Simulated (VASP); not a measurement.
A 63-atom supercell of BN (zinc blende) holds Si on the N site with a neighbouring B vacancy in charge state -1. It is relaxed twice, with the total moment held at 1 and at 3 μB. All values below come from PBE GGA, VASP's PBE PAW potentials (set 64) (plane waves; VASP 6.6.1). Settings: PREC = Normal, LREAL = Auto, ISYM = 0, NELECT = 253.0, EDIFF = 1E-5, 400 eV cut-off, 1×1×1 Γ-centred mesh, Gaussian smearing of 0.050 eV, potentials B N Si.

The cell is charged, with a uniform compensating background. The supercell is sampled at Γ alone, which is coarse: total energies, pressure and levels can be off, energies of defects by several tenths of an eV.

### Question
Which spin state lies lower, and by how much?

### Answer
The state with 1 μB lies lower, by 1.52 eV.

The cell is a supercell with a defect, built from BN (zinc blende).
